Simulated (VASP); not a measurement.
These are LDA (Ceperley-Alder, Perdew-Zunger), VASP's LDA PAW potentials (set 64) (plane waves; VASP) values and carry that method's errors.

The input files of a VASP run:

POSCAR:
```
VI2
1
    4.0727360000     0.0000000000     0.0000000000
   -2.0363680000     3.5270930000     0.0000000000
    0.0000000000     0.0000000000     7.0437760000
V I
1 2
Direct
  0.0000000000   0.0000000000   0.0000000000
  0.6666670000   0.3333330000   0.7768400000
  0.3333330000   0.6666670000   0.2231600000
```

INCAR:
```
SYSTEM = VI2
PREC = Accurate
ENCUT = 300
EDIFF = 1E-6
NELM = 100
ALGO = Normal
LREAL = .FALSE.
LASPH = .TRUE.
ISMEAR = -1
SIGMA = 0.02
LMAXMIX = 4
LWAVE = .FALSE.
LCHARG = .FALSE.
ISIF = 2
ISPIN = 2
LORBIT = 11
```

**KPOINTS**
```
Automatic mesh
0
Gamma
1 1 1
0 0 0
```

POTCAR, in this order: V_sv I (LDA.64 set). Program: vasp_std. The INCAR's line for the spin-polarised start is left out here.

What VASP printed:

### OSZICAR
```
       N       E                     dE             d eps       ncg     rms          rms(c)
DAV:   1     0.131447761718E+03    0.13145E+03   -0.98988E+03    96   0.865E+02
DAV:   2     0.578789396985E+00   -0.13087E+03   -0.12704E+03    88   0.248E+02
DAV:   3    -0.731638336101E+01   -0.78952E+01   -0.77483E+01    76   0.534E+01
DAV:   4    -0.756746206070E+01   -0.25108E+00   -0.25075E+00   110   0.926E+00
DAV:   5    -0.757141470637E+01   -0.39526E-02   -0.39524E-02   102   0.798E-01    0.110E+01
DAV:   6    -0.731886181332E+01    0.25255E+00   -0.76913E+00    88   0.203E+01    0.586E+00
DAV:   7    -0.710840180681E+01    0.21046E+00   -0.20728E+00    80   0.123E+01    0.377E+00
DAV:   8    -0.707463332130E+01    0.33768E-01   -0.12656E-01    82   0.243E+00    0.164E+00
DAV:   9    -0.707605587863E+01   -0.14226E-02   -0.49881E-02    78   0.153E+00    0.489E-01
DAV:  10    -0.707723799901E+01   -0.11821E-02   -0.18028E-03    92   0.286E-01    0.244E-01
DAV:  11    -0.707749418935E+01   -0.25619E-03   -0.80715E-04    92   0.147E-01    0.929E-02
DAV:  12    -0.707755144636E+01   -0.57257E-04   -0.12372E-04    90   0.698E-02    0.385E-02
DAV:  13    -0.707756563277E+01   -0.14186E-04   -0.71817E-06    78   0.210E-02    0.155E-02
DAV:  14    -0.707757350995E+01   -0.78772E-05   -0.18094E-06    60   0.890E-03    0.661E-03
DAV:  15    -0.707757630369E+01   -0.27937E-05   -0.12277E-06    42   0.701E-03    0.316E-03
DAV:  16    -0.707757639808E+01   -0.94391E-07   -0.17872E-07    36   0.237E-03
   1 F= -.70775764E+01 E0= -.70775764E+01  d E =-.606863E-14  mag=     3.0000
```

OUTCAR:
```
------------------------ aborting loop because EDIFF is reached ----------------------------------------
  FORCE on cell =-STRESS in cart. coord.  units (eV):
  Direction    XX          YY          ZZ          XY          YZ          ZX
  --------------------------------------------------------------------------------------
  Total       12.3273795     12.3273806      0.1253499      0.0000000     -0.0000000      0.0000000
  in kB      195.1967765    195.1967943      1.9848409      0.0000000     -0.0000000      0.0000000
  external PRESSURE =     130.7928039 kB  Pullay stress =       0.0000000 kB
  volume of cell :      101.18
      direct lattice vectors                 reciprocal lattice vectors
     4.072736000  0.000000000  0.000000000     0.245535188  0.141759800  0.000000000
    -2.036368000  3.527093000  0.000000000     0.000000000  0.283519601  0.000000000
     0.000000000  0.000000000  7.043776000     0.000000000  0.000000000  0.141969307
 POSITION                                       TOTAL-FORCE (eV/Angst)
 -----------------------------------------------------------------------------------
      0.00000      0.00000      0.00000         0.000000      0.000000      0.000000
      2.03637      1.17570      5.47189        -0.000000      0.000000      1.639397
     -0.00000      2.35140      1.57189        -0.000000      0.000000     -1.639397
 -----------------------------------------------------------------------------------
    total drift:                               -0.000000      0.000000      0.000000
  FREE ENERGIE OF THE ION-ELECTRON SYSTEM (eV)
  ---------------------------------------------------
  free  energy   TOTEN  =        -7.0775763981 eV

  energy  without entropy=       -7.0775763981  energy(sigma->0) =       -7.07757640

 total charge

# of ion       s       p       d       tot
------------------------------------------
    1        2.145   6.031   3.253  11.429
    2        1.410   3.065   0.030   4.504
    3        1.410   3.065   0.030   4.504
--------------------------------------------------
tot          4.964  12.161   3.313  20.437

 magnetization (x)

# of ion       s       p       d       tot
------------------------------------------
    1        0.031   0.010   2.540   2.582
    2       -0.005  -0.079   0.022  -0.062
    3       -0.005  -0.079   0.022  -0.062
--------------------------------------------------
tot          0.021  -0.147   2.583   2.457
```
(Selected blocks of OUTCAR.)

### OUTCAR
```
 val. band max:        4.6078468982   @ k =   0.0000   0.0000   0.0000

 cond. band min:       6.3705113884   @ k =   0.0000   0.0000   0.0000


 Fermi energy:         5.2542782778

 spin component 1

 k-point     1 :       0.0000    0.0000    0.0000
  band No.  band energies     occupation
      1     -58.9540      1.00000
      2     -33.3318      1.00000
      3     -33.3318      1.00000
      4     -33.1854      1.00000
      5      -9.0122      1.00000
      6      -8.1740      1.00000
      7      -0.4957      1.00000
      8       1.6884      1.00000
      9       1.6884      1.00000
     10       3.1874      1.00000
     11       3.2655      1.00000
     12       3.2655      1.00000
     13       4.3249      1.00000
     14       4.3249      1.00000
     15       4.6078      1.00000
     16       6.3705      0.00000
     17       6.3705      0.00000
     18       7.4630      0.00000

 Fermi energy:         5.2542782778

 spin component 2

 k-point     1 :       0.0000    0.0000    0.0000
  band No.  band energies     occupation
      1     -56.6655      1.00000
      2     -31.2330      1.00000
      3     -31.2330      1.00000
      4     -30.6337      1.00000
      5      -8.9438      1.00000
      6      -8.1515      1.00000
      7      -0.2964      1.00000
      8       2.0725      1.00000
      9       2.0725      1.00000
     10       3.2176      1.00000
     11       3.3190      1.00000
     12       3.3190      1.00000
     13       6.4003      0.00000
     14       6.4003      0.00000
     15       6.6510      0.00000
     16       7.4571      0.00000
     17       7.4571      0.00000
     18       7.7747      0.00000
```

At this cut-off the stress carries a Pulay error, which pulls relaxed volumes low. The run has a spin-polarised start, and with one V atom per cell its order is ferromagnetic; antiferromagnetic orders need a larger cell and were not tried. Unless said otherwise, spin-orbit coupling is left out, though it shifts the bands of the heavy elements here.

The structure comes from a computed database's VI2 entry (P-3m1); how it stands against other phases isn't given here. The cell was not relaxed at this level. Γ is the only k-point (spacing up to 1.78 per Å, 2π included), far too few for a three-atom cell: the energy, forces and pressure are not converged, and the band edges are those at Γ alone, not the crystal's gap. The run is one of a series of settings (KPOINTS 1×1×1 Γ-centred mesh against the base run), some of them coarse on purpose.
